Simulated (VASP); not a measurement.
A VASP calculation is set up with these files.

### INCAR
```
SYSTEM = SnO
PREC = Accurate
ENCUT = 520
EDIFF = 1E-6
NELM = 100
ALGO = Normal
LREAL = .FALSE.
LASPH = .TRUE.
ISMEAR = 0
SIGMA = 0.05
GGA = PE
LMAXMIX = 4
LWAVE = .FALSE.
LCHARG = .FALSE.
ISIF = 2
```

File POSCAR:
```
SnO
1
    3.8000000000     0.0000000000     0.0000000000
    0.0000000000     3.8000000000     0.0000000000
    0.0000000000     0.0000000000     4.8400000000
Sn O
2 2
Direct
  0.5000000000   0.0000000000   0.7620000000
  0.0000000000   0.5000000000   0.2380000000
  0.5000000000   0.5000000000   0.0000000000
  0.0000000000   0.0000000000   0.0000000000
```

### KPOINTS
```
Automatic mesh
0
Monkhorst-Pack
5 4 2
0 0 0
```

POTCAR, in this order: Sn_d O (PBE.64 set). Program: vasp_std.

The run wrote:

**standard output**
```
 POSCAR found type information on POSCAR SnO
 POSCAR found :  2 types and       4 ions
 Reading from existing POTCAR
 Reading from existing POTCAR
 LDA part: xc-table for (Slater+PW92), standard interpolation

 -----------------------------------------------------------------------------
|                                                                             |
|           W    W    AA    RRRRR   N    N  II  N    N   GGGG   !!!           |
|           W    W   A  A   R    R  NN   N  II  NN   N  G    G  !!!           |
|           W    W  A    A  R    R  N N  N  II  N N  N  G       !!!           |
|           W WW W  AAAAAA  RRRRR   N  N N  II  N  N N  G  GGG   !            |
|           WW  WW  A    A  R   R   N   NN  II  N   NN  G    G                |
|           W    W  A    A  R    R  N    N  II  N    N   GGGG   !!!           |
|                                                                             |
|     Your reciprocal lattice and k-lattice belong to different lattice       |
|     classes:                                                                |
|                                                                             |
|        The reciprocal lattice is simple tetragonal,                         |
|        whereas your k-lattice is simple orthorhombic.                       |
|                                                                             |
|     Results are often still useful ...                                      |
|                                                                             |
 -----------------------------------------------------------------------------

 POSCAR, INCAR and KPOINTS ok, starting setup
 WAVECAR not read
 entering main loop
       N       E                     dE             d eps       ncg     rms          rms(c)
DAV:   1     0.402958228010E+03    0.40296E+03   -0.20748E+04   296   0.255E+03
DAV:   2     0.258843083784E+02   -0.37707E+03   -0.36879E+03   320   0.598E+02
DAV:   3    -0.244449634605E+02   -0.50329E+02   -0.50171E+02   336   0.192E+02
DAV:   4    -0.263078335786E+02   -0.18629E+01   -0.18598E+01   344   0.409E+01
DAV:   5    -0.263590141943E+02   -0.51181E-01   -0.51179E-01   352   0.682E+00    0.117E+01
DAV:   6    -0.226685704471E+02    0.36904E+01   -0.24390E+01   488   0.520E+01    0.467E+00
DAV:   7    -0.226848368313E+02   -0.16266E-01   -0.22617E+00   336   0.994E+00    0.257E+00
DAV:   8    -0.226894703294E+02   -0.46335E-02   -0.58255E-01   448   0.581E+00    0.107E+00
DAV:   9    -0.226665192295E+02    0.22951E-01   -0.18673E-01   448   0.430E+00    0.261E-01
DAV:  10    -0.226687156502E+02   -0.21964E-02   -0.21091E-02   416   0.132E+00    0.210E-01
DAV:  11    -0.226677391456E+02    0.97650E-03   -0.70698E-03   456   0.828E-01    0.305E-02
DAV:  12    -0.226678274222E+02   -0.88277E-04   -0.75396E-04   336   0.177E-01    0.475E-02
DAV:  13    -0.226678094339E+02    0.17988E-04   -0.18143E-04   480   0.150E-01    0.752E-03
DAV:  14    -0.226678097734E+02   -0.33951E-06   -0.15554E-05   360   0.378E-02    0.569E-03
DAV:  15    -0.226678101644E+02   -0.39099E-06   -0.13810E-06   256   0.131E-02
   1 F= -.22667810E+02 E0= -.22667810E+02  d E =-.212310E-10
```

File OUTCAR:
```
------------------------ aborting loop because EDIFF is reached ----------------------------------------
  FORCE on cell =-STRESS in cart. coord.  units (eV):
  Direction    XX          YY          ZZ          XY          YZ          ZX
  --------------------------------------------------------------------------------------
  Total        2.1642627      2.1642627      1.7936197      0.0000000      0.0000000      0.0000000
  in kB       49.6144302     49.6144302     41.1176596      0.0000000      0.0000000      0.0000000
  external PRESSURE =      46.7821733 kB  Pullay stress =       0.0000000 kB
  volume of cell :       69.89
      direct lattice vectors                 reciprocal lattice vectors
     3.800000000  0.000000000  0.000000000     0.263157895  0.000000000  0.000000000
     0.000000000  3.800000000  0.000000000     0.000000000  0.263157895  0.000000000
     0.000000000  0.000000000  4.840000000     0.000000000  0.000000000  0.206611570
 POSITION                                       TOTAL-FORCE (eV/Angst)
 -----------------------------------------------------------------------------------
      1.90000      0.00000      3.68808        -0.000000      0.000000     -0.485272
      0.00000      1.90000      1.15192         0.000000     -0.000000      0.485272
      1.90000      1.90000      0.00000        -0.000000      0.000000      0.000000
      0.00000      0.00000      0.00000         0.000000     -0.000000      0.000000
 -----------------------------------------------------------------------------------
    total drift:                                0.000000      0.000000      0.000000
  FREE ENERGIE OF THE ION-ELECTRON SYSTEM (eV)
  ---------------------------------------------------
  free  energy   TOTEN  =       -22.6678101644 eV

  energy  without entropy=      -22.6678101644  energy(sigma->0) =      -22.66781016
```
(Selected blocks of OUTCAR.)

### Question
From input and log, find the fault in this run and mend it.

### Answer
The cause: the mesh has unequal divisions along equivalent axes and breaks the lattice's symmetry. The run ends without an error. Against the sound run, the energy per atom (σ→0) falls by 0.001 eV/atom; the pressure drops by 0.03 GPa; the largest force increases by 0.017 eV/Å; the band gap, read from the mesh points alone, goes up by 1.40 eV. That rise is a sampling artefact: the faulty mesh has no points at Γ or elsewhere in the plane kz = 0, where the sound run finds both band edges. To mend it, correct KPOINTS.
### KPOINTS
```
Automatic mesh
0
Gamma
5 5 4
0 0 0
```
The mended run (PBE GGA, plane waves, VASP's PBE PAW potentials (set 64)) converges, and its OSZICAR ends with
```
   1 F= -.22664229E+02 E0= -.22664229E+02  d E =-.136118E-11
```

The compound is SnO in the litharge structure. The cell was not relaxed at this level.
